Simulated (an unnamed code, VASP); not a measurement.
# Cross-check of NiH2S2 between VASP and the unnamed code

Wanted: the spread between two codes on one cell, functional and k mesh. The cell is taken from a series of runs on this material, whose earlier steps may have relaxed, scaled, displaced or heated it; both programs get it as it stands.

Method: plane waves, with VASP 6.6.1 beside it; PBE, in the unnamed code.

## Step 1: Starting point

Symmetry: P-3m1, No. 164, trigonal system. Conventional cell: a = 3.893 Å, b = 3.893 Å, c = 5.713 Å, α = 90.00°, β = 90.00°, γ = 120.00°. Nearest to Ni lie 6 S at 2.59 Å. S has 1 H at 1.30 Å and 3 Ni at 2.59 Å nearest. Nearest to H lie 1 S at 1.30 Å. Farther neighbours and most contacts between anions are not listed.

## Step 2: unnamed code: relaxation of cell and atoms, PBE

The unnamed code runs on its PAW soft_1 files.

The relaxed volume is the usual yardstick between codes: in a stiff, nearly cubic crystal its relative difference is about their pressure difference at one cell divided by the bulk modulus.

Input file input.yaml:

```yaml
crystal:
  lattice:
    - [3.893, 0.0, 0.0]
    - [-1.9465, 3.371436897, 0.0]
    - [0.0, 0.0, 5.713]
  atoms:
    - { symbol: Ni, position: [0.0, 0.0, 0.0], spin: 1.0 }
    - { symbol: S, position: [0.666666667, 0.333333333, 0.7738] }
    - { symbol: S, position: [0.333333333, 0.666666667, 0.2262] }
    - { symbol: H, position: [0.666666667, 0.333333333, 0.5462] }
    - { symbol: H, position: [0.333333333, 0.666666667, 0.4538] }
magnetization:
  spin_polarized: true
kpoints:
  mp_grid: { grid: [8, 8, 5] }
scf:
  occupations: { method: fermi_dirac, width: 0.05 }
hamiltonian:
  xc: pbe
  pseudopotentials: { kind: paw, paw: { folder: soft_1 } }
relax:
  f_tol: 0.015
  max_steps: 70
  cell: {}
output:
  forces: true
  stress: true
```

Command:

```console
dft run input.yaml --threads 4 --pin off --max-ram 8192MiB --backend cpu --events-out ev --progress --plain --runs-dir out
```

Numbers of over 12 decimals in the logs are rounded to 6 here.

Output:

```text
Engine: dft, aarch64-unknown-linux-gnu
Pseudopotentials: kind: paw
Pseudopotential: Ni, paw, valence charge 18, recommended cutoff 420 eV (normal), soft_1/Ni.paw
Pseudopotential: S, paw, valence charge 6, recommended cutoff 420 eV (normal), soft_1/S.paw
Pseudopotential: H, paw, valence charge 1, recommended cutoff 420 eV (normal), soft_1/H.paw
Functional definition: PBE
  parameter kappa = 0.804
  parameter beta = 0.066725
  exchange = pbe_x(kappa = kappa, mu = beta*pi^2/3)
  correlation = pbe_c(beta = beta)
Crystal: 5 atoms, lattice volume = 74.983 Å³
Basis set: ecut = 420 eV, 1507 PW (Γ), exchange–correlation on 54×54×80 points (8 copies of the dense FFT grid, shifted against one another)
Bands: 22, of which v1, the nominal top of the filled ones, is band 16 counted from 1 (15 counted from 0)
Symmetry: 12 space group operations
Space group: P-3m1 (ITA 164), of the structure as read, at distance tolerance 4.2e-5 Å
Magnetic group: BNS 164.85 (UNI 1315), of the structure as read, at distance tolerance 4.2e-5 Å
k-points: 40 of 320
Non-local potential: Ni, projectors of the file, l = 0: 3, l = 1: 2, l = 2: 3, l = 3: 1
Non-local potential: S, projectors of the file, l = 0: 2, l = 1: 2, l = 2: 1
Non-local potential: H, projectors of the file, l = 0: 2, l = 1: 1
PAW form: soft (Blöchl's): semilocal exchange-correlation on the pseudo side does not see the compensation charge
PAW one-centre angular grid: Ni, 590 points (default); XC on 64 Gauss nodes
PAW one-centre angular grid: S, 110 points (default); XC on 64 Gauss nodes
PAW one-centre angular grid: H, 110 points (default); XC on 64 Gauss nodes
Initial density: superposition of atomic densities (chi_scale 0.1, normalization cell, long waves kept (reshape's long-wave potential 0.04 eV rms))
Starting moments: Σ|m| = 1 μB on 1 of 5 sites
Initial wavefunctions: pseudopotential atomic-orbital guess
Functional: x = pbe(κ = 0.804, μ = 0.219515), c = pbe(β = 0.066725)
SCF iter   1: F=—  HF=-7674.353866 eV  |F-HF|=—  |Δ(HF+E_count)|=         —  Δρ=4.45e-2 (↑4.45e-2 ↓3.53e-2)  dr2=2.95e0  dr2_m=2.12e-1  M=1.456 μB ∫|m|=1.457 μB  β_m=0.30  ethr=3.10e-3  ⟨swp⟩=7.0  Hψ=9851  notcnv=0
Mixer restart at iter 1: flushing history
preconditioner: auto → Kerker (q_TF=auto, 2.367 Å⁻¹)  [metal: Δε(μ)=0.027 eV  Ē_g=9.290 eV  σ=0.050 eV  W_gap=0.14  n_scr=22 (ndim 8)  ℏωp=21.0 eV  f_vac=0.016  D(μ)=3.41/eV (n_scr^D=22)]
spin=Collinear: Kerker preconditioning applied to the charge; magnetization (m = ρ↑ − ρ↓) channel mixes plain (no charge-response kernel on spin).
SCF iter   2: F=—  HF=-7675.077141 eV  |F-HF|=—  |Δ(HF+E_count)|=   7.23e-1  Δρ=2.94e-2 (↑2.67e-2 ↓2.94e-2)  dr2=1.01e0  dr2_m=2.40e-1  M=1.626 μB ∫|m|=1.631 μB  β_m=0.47  ethr=3.10e-3  ⟨swp⟩=2.2  Hψ=3430  notcnv=0  defer=80
SCF iter   3: F=—  HF=-7675.430169 eV  |F-HF|=—  |Δ(HF+E_count)|=   3.53e-1  Δρ=2.09e-2 (↑2.09e-2 ↓1.27e-2)  dr2=8.05e-1  dr2_m=5.12e-2  M=1.758 μB ∫|m|=1.773 μB  β_m=0.50  ethr=3.10e-3  ⟨swp⟩=2.0  Hψ=2383  notcnv=0  defer=79
SCF iter   4: F=—  HF=-7675.415870 eV  |F-HF|=—  |Δ(HF+E_count)|=   1.43e-2  Δρ=7.53e-3 (↑4.30e-3 ↓7.53e-3)  dr2=1.01e-1  dr2_m=5.73e-3  M=1.962 μB ∫|m|=2.009 μB  β_m=0.75  ethr=2.51e-3  ⟨swp⟩=2.9  Hψ=2919  notcnv=0  defer=80
SCF iter   5: F=—  HF=-7675.476333 eV  |F-HF|=—  |Δ(HF+E_count)|=         —  Δρ=8.05e-3 (↑2.05e-3 ↓8.05e-3)  dr2=3.29e-2  dr2_m=1.48e-2  M=1.990 μB ∫|m|=2.050 μB  β_m=0.75  ethr=3.17e-4  ⟨swp⟩=3.1  Hψ=3544  notcnv=0  defer=80
Mixer restart at iter 5: flushing history
SCF iter   6: F=—  HF=-7675.486669 eV  |F-HF|=—  |Δ(HF+E_count)|=   1.03e-2  Δρ=4.56e-3 (↑4.56e-3 ↓3.56e-3)  dr2=2.99e-2  dr2_m=2.19e-4  M=1.986 μB ∫|m|=2.047 μB  β_m=0.66  ethr=1.03e-4  ⟨swp⟩=2.1  Hψ=3450  notcnv=0  defer=80
SCF iter   7: F=—  HF=-7675.480413 eV  |F-HF|=—  |Δ(HF+E_count)|=   6.26e-3  Δρ=3.67e-3 (↑9.71e-4 ↓3.67e-3)  dr2=1.17e-2  dr2_m=1.54e-3  M=1.991 μB ∫|m|=2.056 μB  β_m=0.63  ethr=9.34e-5  ⟨swp⟩=2.0  Hψ=4084  notcnv=0  defer=80
SCF iter   8: F=—  HF=-7675.480167 eV  |F-HF|=—  |Δ(HF+E_count)|=   2.46e-4  Δρ=1.12e-3 (↑4.53e-4 ↓1.12e-3)  dr2=2.10e-3  dr2_m=2.24e-4  M=1.991 μB ∫|m|=2.055 μB  β_m=0.82  ethr=3.65e-5  ⟨swp⟩=2.0  Hψ=2575  notcnv=0  defer=80
SCF iter   9: F=—  HF=-7675.481033 eV  |F-HF|=—  |Δ(HF+E_count)|=   8.66e-4  Δρ=4.71e-4 (↑1.78e-4 ↓4.71e-4)  dr2=3.73e-4  dr2_m=2.77e-5  M=1.991 μB ∫|m|=2.056 μB  β_m=0.91  ethr=6.57e-6  ⟨swp⟩=2.1  Hψ=2761  notcnv=0  defer=80
SCF iter  10: F=—  HF=-7675.481239 eV  |F-HF|=—  |Δ(HF+E_count)|=   2.06e-4  Δρ=3.00e-4 (↑1.09e-4 ↓3.00e-4)  dr2=9.44e-5  dr2_m=7.36e-6  M=1.991 μB ∫|m|=2.056 μB  β_m=0.95  ethr=1.16e-6  ⟨swp⟩=2.1  Hψ=2531  notcnv=0  defer=80
SCF iter  11: F=—  HF=-7675.481253 eV  |F-HF|=—  |Δ(HF+E_count)|=   1.42e-5  Δρ=1.82e-5 (↑1.82e-5 ↓1.71e-5)  dr2=1.27e-6  dr2_m=6.24e-8  M=1.991 μB ∫|m|=2.056 μB  β_m=0.98  ethr=2.95e-7  ⟨swp⟩=2.1  Hψ=2441  notcnv=0  defer=80
[...]
relax step   9: F+E_penalty+E_count = -7676.04699222 eV  Δ(F+E_penalty+E_count) = -2.516e-4 eV  max|allowed force component| = 1.038e-2 eV/Å  Δτ_max = 0.0264 Å  P = +0.081 GPa  Ω = 74.473 Å³  energy of the carried Pulay correction = -2.874e-4 eV  (9 SCF iters, dr2 threshold 6.85e-8 eV, accepted)
[...]
relax step  10: F+E_penalty+E_count = -7676.04688339 eV  Δ(F+E_penalty+E_count) = +1.088e-4 eV  max|allowed force component| = 9.095e-3 eV/Å  Δτ_max = 0.0151 Å  P = -0.012 GPa  Ω = 75.051 Å³  energy of the carried Pulay correction = -5.153e-4 eV  (8 SCF iters, dr2 threshold 6.01e-8 eV, accepted)
[...]
relax step  11: F+E_penalty+E_count = -7676.04743698 eV  Δ(F+E_penalty+E_count) = -5.536e-4 eV  max|allowed force component| = 8.830e-3 eV/Å  Δτ_max = 0.0000 Å  P = -0.010 GPa  Ω = 75.051 Å³  stress off target by 1.21e-2 GPa  SCF on the basis re-selected at this cell (its energy is not comparable with the rows above)  (13 SCF iters)
basis re-selected at this cell: Δ(F+E_penalty+E_count) = -5.536e-4 eV, ΔP = +0.002 GPa vs the last step (what re-selecting the basis moved, of the pressure what is left beyond the Pulay correction that the steps carried, after the strain that the cell walked since its last selection, with what the two solves' SCF thresholds leave and, on support functions, any second-order correction that the steps lacked; it is no m [...]
SCF converged after 13 iterations
Magnetization: 1.9520 μB (16.9760 up, 15.0240 down)
Absolute magnetization: 2.0159 μB (∫|ρ↑−ρ↓|, with the PAW one-centre terms)
Spin contamination: 0.0064 ħ² per cell (⟨S²⟩ above its minimum at these occupations)
Per-site moments (μB) at R_I (Å): [(1.300954, 0.994902), (0.060006, 0.561257), (0.060006, 0.561257), (0.00582146, 0.561257), (0.00582146, 0.561257)]
Free energy (F): -7676.047437 eV
Harris-Foulkes:  -7676.047437 eV  (|F-HF|=3.64e-12)
Internal energy: -7676.039423 eV  (E = F + TS)
E sigma→0 (E₀):  -7676.043430 eV
Entropy (-TS):   -0.008014 eV (-1.603 meV/atom)
Fermi energy:    5.399572 eV
--- Per-component energies (eV) ---
  E_band       = -546.007229
  E_kinetic    = 573.050777
  E_local      = -6052.993326  (includes V_loc(G=0)·N_el)
  E_nonlocal   = -45.531093
  E_hartree    = 2964.700360
  E_xc         = -306.404949
  E_vxc        = -331.166101  (∫ρ·V_xc dr)
  E_paw        = -2874.928255  (= ΣΔE_a)
  E_vpaw       = -618.766969  (= ΣTr[D̂ρ^β])
  E_aug_tail   = -0.000932  (compensation charges beyond the density's cutoff)
  E_ewald      = -1933.932005
  E_smearing   = -0.008014  (= −TS)
  E_closure    = -0.000000  (closes the sum)
  Σ components = -7676.047437   (vs F -7676.047437, Δ=0.00e0)
--- Forces (eV/Å), atoms counted from 1 ---
  atom   1  Ni     0.00000000    -0.00000000     0.00000000
  atom   2  S      0.00000000     0.00000000     0.00883031
  atom   3  S     -0.00000000    -0.00000000    -0.00883031
  atom   4  H     -0.00000000    -0.00000000    -0.00233403
  atom   5  H      0.00000000     0.00000000     0.00233403
  max |Σ_I F_I| component: 4.63e-18 eV/Å
--- Stress (GPa, compression-positive) ---
       -0.012140      -0.000000       0.000000
       -0.000000      -0.012140       0.000000
        0.000000       0.000000      -0.005488
  P = ⅓ Tr σ = -0.0099 GPa (-0.099 kbar)
--- Relaxed structure (9 steps of the walk, 9 accepted, 2 SCFs on fresh bases) ---
  F+E_penalty+E_count = -7676.04743698 eV   max|allowed force component| = 8.830e-3 eV/Å   (the final SCF, on the basis selected at the relaxed cell)
  cell:  # Å, volume = 75.0509 Å³
    - [3.688424, 0, 1.799773071833538e-17]
    - [-1.844212, 3.194269, -1.2056193528926388e-18]
    - [2.641177384865801e-17, 1.3205886924329123e-17, 6.370060]
  atoms:
    - { symbol: Ni, position: [0, 0, -8.502057995335305e-19] }
    - { symbol: S, position: [0.666667, 0.333333, 0.822229] }
    - { symbol: S, position: [0.333333, 0.666667, 0.177771] }
    - { symbol: H, position: [0.666667, 0.333333, 0.608633] }
    - { symbol: H, position: [0.333333, 0.666667, 0.391367] }
```

It took 30 s on 4 threads of Arm Neoverse V1, shared host; peak memory 0.45 GiB.

Reading the cycles: dr2 is the Hartree energy of the density residual (eV), the measure of convergence; HF is the Harris–Foulkes estimate of the energy, which meets the free energy F at convergence.

(Continued in part 2 of 2.)

[Lines on the potential files, build, host, timing and source positions are cut from VASP's logs without a mark.]

[Logs are printed without paths, hosts, clocks, repeated set-up lines and the standing remarks that a program may print on its own settings, such as how far it seeks lower states.]

[Hosts, paths, dates, database ids (printed as entryN), source tags and the programs' standing remarks are cut or masked in the printed files.]

[VASP runs that did not converge can be left out without a line of their own.]
